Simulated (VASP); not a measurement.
These are PBE GGA + U (Dudarev), VASP's PBE PAW potentials (set 64) (plane waves; VASP) values and carry that method's errors.

A VASP calculation is set up with these files.

### INCAR
```
! general
SYSTEM    = CuAu
PREC      = Accurate
ENCUT     = 400   ! plane-wave cut-off (eV)
LREAL     = .FALSE.
LASPH     = .TRUE.   ! aspherical one-centre terms

! electronic loop
EDIFF     = 1E-6   ! SCF stop (eV)
NELM      = 100   ! most electronic steps
ALGO      = Normal   ! blocked Davidson
LMAXMIX   = 6   ! l cut-off of mixed one-centre charges

! smearing
ISMEAR    = 1   ! Methfessel-Paxton
SIGMA     = 0.1   ! width (eV)

! functional
GGA       = PE   ! PBE

! DFT+U
LDAU      = .TRUE.
LDAUTYPE  = 2   ! Dudarev
LDAUL     = 2 -1
LDAUU     = 4.0 0
LDAUJ     = 0 0
LDAUPRINT = 1

! ions
ISIF      = 2

! output
LWAVE     = .FALSE.
LCHARG    = .FALSE.
LORBIT    = 10
```

### KPOINTS
```
Automatic mesh
0
Gamma
11 11 9
0 0 0
```

File POSCAR:
```
CuAu
1
    2.8560000000     0.0000000000     0.0000000000
    0.0000000000     2.8560000000     0.0000000000
    0.0000000000     0.0000000000     3.7434000000
Cu Au
1 1
Direct
  0.0000000000   0.0000000000   0.0000000000
  0.5000000000   0.5000000000   0.5000000000
```

POTCAR, in this order: Cu Au (PBE.64 set). Program: vasp_std.

Output of the run:

File OSZICAR:
```
       N       E                     dE             d eps       ncg     rms          rms(c)
DAV:   1     0.119619563817E+03    0.11962E+03   -0.98243E+03  3276   0.173E+03
DAV:   2    -0.214614303908E+01   -0.12177E+03   -0.11614E+03  3213   0.299E+02
DAV:   3    -0.641950594381E+01   -0.42734E+01   -0.42402E+01  3962   0.695E+01
DAV:   4    -0.646110117633E+01   -0.41595E-01   -0.41586E-01  3682   0.581E+00
DAV:   5    -0.646232555818E+01   -0.12244E-02   -0.12244E-02  4578   0.110E+00    0.818E+00
DAV:   6    -0.580741921323E+01    0.65491E+00   -0.24729E+00  4060   0.215E+01    0.499E+00
DAV:   7    -0.579392830481E+01    0.13491E-01   -0.13888E-01  4183   0.147E+01    0.337E+00
DAV:   8    -0.578822191366E+01    0.57064E-02   -0.12896E-01  3731   0.149E+01    0.126E+00
DAV:   9    -0.577989476751E+01    0.83271E-02   -0.30007E-02  3395   0.765E+00    0.104E-01
DAV:  10    -0.577998256343E+01   -0.87796E-04   -0.16421E-03  4919   0.768E-01    0.553E-02
DAV:  11    -0.577998418859E+01   -0.16252E-05   -0.51073E-05  4851   0.151E-01    0.115E-02
DAV:  12    -0.577998255847E+01    0.16301E-05   -0.52236E-06  3586   0.881E-02    0.611E-03
DAV:  13    -0.577998255372E+01    0.47567E-08   -0.84115E-07  1975   0.259E-02
   1 F= -.57799826E+01 E0= -.57801290E+01  d E =0.439227E-03
```

File OUTCAR:
```
------------------------ aborting loop because EDIFF is reached ----------------------------------------
  FORCE on cell =-STRESS in cart. coord.  units (eV):
  Direction    XX          YY          ZZ          XY          YZ          ZX
  --------------------------------------------------------------------------------------
  Total       -0.6175467     -0.6175467     -0.6368019      0.0000000      0.0000000     -0.0000000
  in kB      -32.4039326    -32.4039326    -33.4142934      0.0000000      0.0000000     -0.0000000
  external PRESSURE =     -32.7407196 kB  Pullay stress =       0.0000000 kB
  volume of cell :       30.53
      direct lattice vectors                 reciprocal lattice vectors
     2.856000000  0.000000000  0.000000000     0.350140056  0.000000000  0.000000000
     0.000000000  2.856000000  0.000000000     0.000000000  0.350140056  0.000000000
     0.000000000  0.000000000  3.743400000     0.000000000  0.000000000  0.267136827
 POSITION                                       TOTAL-FORCE (eV/Angst)
 -----------------------------------------------------------------------------------
      0.00000      0.00000      0.00000         0.000000      0.000000      0.000000
      1.42800      1.42800      1.87170         0.000000      0.000000      0.000000
 -----------------------------------------------------------------------------------
    total drift:                               -0.000000      0.000000      0.000000
  FREE ENERGIE OF THE ION-ELECTRON SYSTEM (eV)
  ---------------------------------------------------
  free  energy   TOTEN  =        -5.7799825537 eV

  energy  without entropy=       -5.7804217802  energy(sigma->0) =       -5.78012896

 total charge

# of ion       s       p       d       tot
------------------------------------------
    1        0.350   0.266   9.359   9.975
    2        0.595   0.368   8.698   9.661
--------------------------------------------------
tot          0.945   0.635  18.056  19.636
```
(Selected blocks of OUTCAR.)

OUTCAR:
```
 val. band max:        7.8093723903   @ k =   0.2727   0.1818   0.4444

 cond. band min:       7.9477359603   @ k =   0.3636   0.2727   0.4444


 Fermi energy:         7.8571652033

 k-point     1 :       0.0000    0.0000    0.0000
  band No.  band energies     occupation
      1      -1.2873      2.00000
      2       1.5915      2.00000
      3       1.7103      2.00000
      4       3.7994      2.00000
      5       3.7994      2.00000
      6       4.5487      2.00000
      7       4.7612      2.00000
      8       5.2117      2.00000
      9       5.7347      2.00000
     10       5.9714      2.00000
     11       5.9714      2.00000
     12      10.2514      0.00000
     13      15.6103      0.00000
     14      17.9322      0.00000
     15      17.9322      0.00000

 k-point     2 :       0.0909    0.0000    0.0000
  band No.  band energies     occupation
      1      -1.1020      2.00000
      2       1.6788      2.00000
      3       1.8156      2.00000
      4       3.7230      2.00000
      5       3.8438      2.00000
      6       4.5792      2.00000
      7       4.7121      2.00000
      8       5.2044      2.00000
      9       5.6375      2.00000
     10       5.7161      2.00000
     11       5.9323      2.00000
     12      10.7229      0.00000
     13      15.4063      0.00000
     14      16.9109      0.00000
     15      18.2370      0.00000

 k-point     3 :       0.1818    0.0000    0.0000
  band No.  band energies     occupation
      1      -0.5756      2.00000
      2       1.8655      2.00000
      3       2.1769      2.00000
      4       3.5027      2.00000
      5       3.9730      2.00000
      6       4.5685      2.00000
      7       4.6351      2.00000
      8       5.2174      2.00000
      9       5.2197      2.00000
     10       5.4071      2.00000
     11       5.8172      2.00000
     12      11.8723      0.00000
     13      13.9175      0.00000
     14      16.1767      0.00000
     15      19.0953      0.00000
...
```

Unless said otherwise, spin-orbit coupling is left out, though it shifts the bands of the heavy elements here.

The compound is CuAu in the L1_0 structure, a metal: the printed band maximum and minimum are only the mesh's levels next to the Fermi energy, not the edges of a gap. The U on the nearly full Cu d shell is a test setting, not a usual choice for such an alloy. The cell was not relaxed at this level. The run is one of a series of settings (LDAU = .TRUE., LDAUJ = 0 0, LDAUL = 2 -1, LDAUTYPE = 2, LDAUU = 4.0 0 against the base run), some of them coarse on purpose.
